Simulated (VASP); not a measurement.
# Which face does Au expose?, part 4 of 4

How do surface energy, work function and relaxation of Au depend on the face?

VASP 6.6.1; PBEsol; plane waves and PAW (Au).

So far. Step 6 (Relaxing the slab, 7 atoms, face Au(100)): The run ended after 6 ionic steps, 0.002 eV below its first step, once the forces on the free atoms met EDIFFG = -0.03. Step 7 (Potential and states of the slab, 7 atoms, face Au(100)): The vacuum level lies 5.20 eV above the Fermi level at the upper face; both faces agree, as the slab has next to no dipole.

## Step 8: Relaxing the slab, 9 atoms, face Au(110)

System of this step: Au(110). The cell holds 9 atoms: 9 Au. Its edges and angles: a = 4.082 Å, b = 2.886 Å, c = 26.546 Å, α = 90.0°, β = 90.0°, γ = 90.0°. It derives from Au. 9 layers of fcc Au, cut at this functional's lattice. Vacuum lies along c.

INCAR reads:

```
SYSTEM = Au
PREC = Normal
ENCUT = 320
EDIFF = 1E-05
NELM = 120
ISMEAR = 1
SIGMA = 0.15
LREAL = .FALSE.
ALGO = Fast
GGA = PS
NBANDS = 61
LASPH = .TRUE.
LORBIT = 11
LWAVE = .FALSE.
LCHARG = .FALSE.
KPAR = 4
IBRION = 2
NSW = 40
ISIF = 2
EDIFFG = -0.03
POTIM = 0.4
MAXMIX = 40
```

POSCAR reads:

```
Au
1.0
    4.0819858084      0.0000000000      0.0000000000
    0.0000000000      2.8863998458      0.0000000000
    0.0000000000      0.0000000000     26.5455993833
Au
9
Direct
    0.0000000000      0.0000000000      0.2825327100
    0.5000000000      0.5000000000      0.3368995300
    0.0000000000      0.0000000000      0.3912663500
    0.5000000000      0.5000000000      0.4456331800
    0.0000000000      0.0000000000      0.5000000000
    0.5000000000      0.5000000000      0.5543668200
    0.0000000000      0.0000000000      0.6087336500
    0.5000000000      0.5000000000      0.6631004700
    0.0000000000      0.0000000000      0.7174672900
```

KPOINTS reads:

```
Automatic mesh
0
Gamma
7 10 1
0 0 0
```

The projector-augmented-wave data sets are Au (PBE family, release 64).

Launch:

```sh
$ mpirun -np 4 vasp_std
```

The program printed:

```text
[banner, memory and clock lines left out]
running    4 mpi-ranks, on    1 nodes
[...]
[... a notice as in an earlier step ...]

 LDA part: xc-table for (Slater+PW92), standard interpolation
 POSCAR, INCAR and KPOINTS ok, starting setup
[...]
entering main loop
       N       E                     dE             d eps       ncg     rms          rms(c)
DAV:   1     0.519843952327E+03    0.51984E+03   -0.36143E+04  2976   0.977E+02
DAV:   2    -0.130033470911E+02   -0.53285E+03   -0.49979E+03  3433   0.250E+02
DAV:   3    -0.358379752429E+02   -0.22835E+02   -0.22267E+02  3287   0.490E+01
DAV:   4    -0.363076192262E+02   -0.46964E+00   -0.46816E+00  3474   0.722E+00
[...]
RMM:  12    -0.334047802847E+02    0.49343E-04   -0.83507E-04  2964   0.106E-01    0.441E-02
RMM:  13    -0.334047640105E+02    0.16274E-04   -0.11141E-04  2892   0.375E-02    0.119E-02
RMM:  14    -0.334047596759E+02    0.43346E-05   -0.23754E-05  1880   0.162E-02
   1 F= -.33404760E+02 E0= -.33405444E+02  d E =-.334048E+02
[... from here on, the cycles between the ionic steps are left out ...]
   2 F= -.33445459E+02 E0= -.33446341E+02  d E =-.406989E-01
   3 F= -.33492307E+02 E0= -.33493492E+02  d E =-.875475E-01
   4 F= -.33493669E+02 E0= -.33494846E+02  d E =-.889098E-01
   5 F= -.33508552E+02 E0= -.33509765E+02  d E =-.103792E+00
   6 F= -.33513760E+02 E0= -.33515076E+02  d E =-.520815E-02
   7 F= -.33514762E+02 E0= -.33516129E+02  d E =-.620997E-02
   8 F= -.33515083E+02 E0= -.33516459E+02  d E =-.321569E-03
   9 F= -.33515761E+02 E0= -.33517164E+02  d E =-.999160E-03
[...]
reached required accuracy - stopping structural energy minimisation
```

Wall time 7.4 min (4 MPI ranks of AMD EPYC 7R13 (Zen 3), shared host); peak memory 1 GiB.

Parts of OUTCAR (step 8):

```text
  Total       -2.7833682     -4.1691817     -1.4111988      0.0000000      0.0000000      0.0000000
  in kB      -14.2580692    -21.3570313     -7.2290008      0.0000000      0.0000000      0.0000000
  external PRESSURE =     -14.2813671 kB  Pullay stress =       0.0000000 kB

 POSITION                                       TOTAL-FORCE (eV/Angst)
 -----------------------------------------------------------------------------------
      0.00000      0.00000      7.60816        -0.000000     -0.000000     -0.001564
      2.04099      1.44320      8.85443         0.000000      0.000000      0.007859
      0.00000      0.00000     10.42046         0.000000      0.000000      0.026458
      2.04099      1.44320     11.81704         0.000000     -0.000000      0.016003
      0.00000      0.00000     13.27280         0.000000      0.000000     -0.000000
      2.04099      1.44320     14.72856         0.000000      0.000000     -0.016003
      0.00000      0.00000     16.12514         0.000000      0.000000     -0.026458
      2.04099      1.44320     17.69117         0.000000      0.000000     -0.007859
      0.00000      0.00000     18.93744        -0.000000      0.000000      0.001564
 -----------------------------------------------------------------------------------
    total drift:                                0.000000     -0.000000      0.000000

  FREE ENERGIE OF THE ION-ELECTRON SYSTEM (eV)
  ---------------------------------------------------
  free  energy   TOTEN  =       -33.5157608077 eV

  energy  without entropy=      -33.5199717450  energy(sigma->0) =      -33.51716445

[... 1 part as in an earlier step ...]

[... 3 further parts left out ...]
[key lines of the parts left out:]
E-fermi :   1.9202
```

The run keeps the 8 symmetry operations of its start, so it cannot find a distortion of lower symmetry.

Relaxation path:

```
step  energy less that of the first step (eV)  largest force (eV/Å)
   1                                   0.0000                0.5510
   2                                  -0.0407                0.4161
   3                                  -0.0875                0.2313
   4                                  -0.0889                0.2340
   5                                  -0.1038                0.1778
   6                                  -0.1090                0.0644
   7                                  -0.1100                0.0331
   8                                  -0.1103                0.0333
   9                                  -0.1110                0.0265
```

The atoms that moved most (Å):

```csv
atom,dx,dy,dz,length
Au9,0.000,0.000,-0.108,0.108
Au1,0.000,0.000,0.108,0.108
Au2,0.000,0.000,-0.089,0.089
Au8,0.000,0.000,0.089,0.089
Au3,0.000,0.000,0.034,0.034
Au7,0.000,0.000,-0.034,0.034
Au4,0.000,0.000,-0.013,0.013
Au6,0.000,0.000,0.013,0.013
```

The relaxed structure:

```cif
data_structure
_symmetry_space_group_name_H-M 'P 1'
_symmetry_Int_Tables_number 1
_cell_length_a 4.0820
_cell_length_b 2.8864
_cell_length_c 26.5456
_cell_angle_alpha 90.000
_cell_angle_beta 90.000
_cell_angle_gamma 90.000
_cell_volume 312.77
loop_
_atom_site_label
_atom_site_type_symbol
_atom_site_fract_x
_atom_site_fract_y
_atom_site_fract_z
_atom_site_occupancy
Au1 Au 0.00000 0.00000 0.28661 1
Au2 Au 0.50000 0.50000 0.33356 1
Au3 Au 0.00000 0.00000 0.39255 1
Au4 Au 0.50000 0.50000 0.44516 1
Au5 Au 0.00000 0.00000 0.50000 1
Au6 Au 0.50000 0.50000 0.55484 1
Au7 Au 0.00000 0.00000 0.60745 1
Au8 Au 0.50000 0.50000 0.66644 1
Au9 Au 0.00000 0.00000 0.71339 1
```

The run ended after 9 ionic steps, 0.111 eV below its first step, once the forces on the free atoms met EDIFFG = -0.03.

## Step 9: Potential and states of the slab, 9 atoms, face Au(110)

INCAR reads:

```
SYSTEM = Au
PREC = Normal
ENCUT = 320
EDIFF = 1E-06
NELM = 120
ISMEAR = 1
SIGMA = 0.15
LREAL = .FALSE.
ALGO = Fast
GGA = PS
NBANDS = 61
LASPH = .TRUE.
LORBIT = 11
LWAVE = .FALSE.
LCHARG = .TRUE.
KPAR = 4
IDIPOL = 3
LDIPOL = .TRUE.
DIPOL = 0.5 0.5 0.5
LVHAR = .TRUE.
LVACPOTAV = .TRUE.
NEDOS = 1500
```

POSCAR reads:

```
Au
1.0
    4.0819858084      0.0000000000      0.0000000000
    0.0000000000      2.8863998458      0.0000000000
    0.0000000000      0.0000000000     26.5455993833
Au
9
Direct
    0.0000000000      0.0000000000      0.2866073251
    0.5000000000      0.5000000000      0.3335553730
    0.0000000000      0.0000000000      0.3925495838
    0.5000000000      0.5000000000      0.4451600512
    0.0000000000      0.0000000000      0.5000000000
    0.5000000000      0.5000000000      0.5548399488
    0.0000000000      0.0000000000      0.6074504162
    0.5000000000      0.5000000000      0.6664446270
    0.0000000000      0.0000000000      0.7133926749
```

KPOINTS is that of step 8.

Launch:

```sh
$ mpirun -np 4 vasp_std
```

The program printed:

```text
[... set-up lines as in an earlier step ...]
 entering main loop
       N       E                     dE             d eps       ncg     rms          rms(c)
DAV:   1     0.523144827978E+03    0.52314E+03   -0.36188E+04  2960   0.977E+02
DAV:   2    -0.129450586042E+02   -0.53609E+03   -0.50316E+03  3441   0.251E+02
DAV:   3    -0.359339476446E+02   -0.22989E+02   -0.22308E+02  3244   0.493E+01
DAV:   4    -0.364228049678E+02   -0.48886E+00   -0.48740E+00  3451   0.734E+00
[...]
RMM:  13    -0.335157349860E+02    0.17849E-04   -0.11844E-04  3321   0.390E-02    0.146E-02
RMM:  14    -0.335157320051E+02    0.29809E-05   -0.30116E-05  3392   0.180E-02    0.739E-03
RMM:  15    -0.335157314036E+02    0.60153E-06   -0.65710E-06  2698   0.822E-03
 [... a notice as in an earlier step ...]

   1 F= -.33515731E+02 E0= -.33517129E+02  d E =0.419398E-02
```

Run time: 89 s. Hardware: 4 MPI ranks; peak memory 0.97 GiB.

From OUTCAR (step 9):

```text
  Total       -2.7826657     -4.1516727     -1.3400731      0.0000000      0.0000000      0.0000000
  in kB      -14.2544708    -21.2673399     -6.8646524      0.0000000      0.0000000      0.0000000
  external PRESSURE =     -14.1288210 kB  Pullay stress =       0.0000000 kB

 POSITION                                       TOTAL-FORCE (eV/Angst)
 -----------------------------------------------------------------------------------
      0.00000      0.00000      7.60816        -0.000000     -0.000000      0.004365
      2.04099      1.44320      8.85443         0.000000     -0.000000      0.014790
      0.00000      0.00000     10.42046        -0.000000     -0.000000      0.028040
      2.04099      1.44320     11.81704         0.000000     -0.000000      0.016566
      0.00000      0.00000     13.27280         0.000000     -0.000000     -0.000000
      2.04099      1.44320     14.72856         0.000000     -0.000000     -0.016566
      0.00000      0.00000     16.12514         0.000000     -0.000000     -0.028040
      2.04099      1.44320     17.69117         0.000000     -0.000000     -0.014790
      0.00000      0.00000     18.93744         0.000000      0.000000     -0.004365
 -----------------------------------------------------------------------------------
    total drift:                                0.000000      0.000000     -0.000000

  FREE ENERGIE OF THE ION-ELECTRON SYSTEM (eV)
  ---------------------------------------------------
  free  energy   TOTEN  =       -33.5157314036 eV

  energy  without entropy=      -33.5199253821  energy(sigma->0) =      -33.51712940

[... 2 parts as in an earlier step ...]

[... 1 further part left out ...]
[key lines of the parts left out:]
E-fermi :   1.9148
```

The map of layer states is cut here 0.5 eV above the Fermi level, so it leaves out the states above that.

The vacuum level lies 5.06 eV above the Fermi level at the upper face; both faces agree, as the slab has next to no dipole.

The program found no field-free point at its default tolerance, but its printed level agrees with the flat part of the planar average.

On this mesh the fine structure of the density of states is sampling noise, and high empty states may be cut by the number of bands.

## Step 10: The faces side by side

This step: surfaces of a metal, PBEsol; plane waves and PAW (VASP 6.6.1).

No new run; the numbers come from the runs before.

Symmetric slabs, all atoms free. All faces:

```csv
face,layers,area a surface atom (Å²),work function (eV),surface energy as cut (J/m²),surface energy relaxed (J/m²),change of the top spacing (%)
Au(111),7,7.215,5.382,0.9937,0.9899,1.23
Au(100),7,8.331,5.196,1.189,1.187,-1.03
Au(110),9,11.78,5.062,1.325,1.249,-13.65
```

Each surface energy is the slab's energy less its number of atoms times the bulk energy of -3.9283 eV, over twice the cell's area.

## Step 11: What came out

```json
{
  "Au(111)": "0.99 J/m², 5.38 eV",
  "Au(100)": "1.19 J/m², 5.20 eV",
  "Au(110)": "1.25 J/m², 5.06 eV"
}
```

What this shows: The cheapest face is Au(111) at 0.99 J/m², against 1.19 for Au(100) and 1.25 for Au(110). The work functions are 5.38 eV for Au(111), 5.20 eV for Au(100) and 5.06 eV for Au(110). The densest face has the highest work function, as the smoothing of the electron density over an open face lowers the surface dipole. The densest face is also the cheapest, since it cuts the fewest bonds an area. The top spacing changes by +1.2 % on Au(111), -1.0 % on Au(100) and -13.7 % on Au(110), the most on the most open face. One thickness was run for each face, and bulk and slab meshes don't match, which leaves some hundredths of a J/m². The cells are 1 × 1 and can't reconstruct. Spin-orbit coupling is left out, which matters for a heavy metal.

[Lines on the potential files, build, host, timing and source positions are cut from VASP's logs without a mark.]

[Logs are printed without paths, hosts, clocks, repeated set-up lines and the standing remarks that a program may print on its own settings, such as how far it seeks lower states.]

[Hosts, paths, dates, database ids (printed as entryN), source tags and the programs' standing remarks are cut or masked in the printed files.]

[Runs that stopped without an error message from VASP are left out.]

[In band tables of VASP the shares of atoms and orbitals are scaled to a sum of 1 inside the atoms' spheres.]
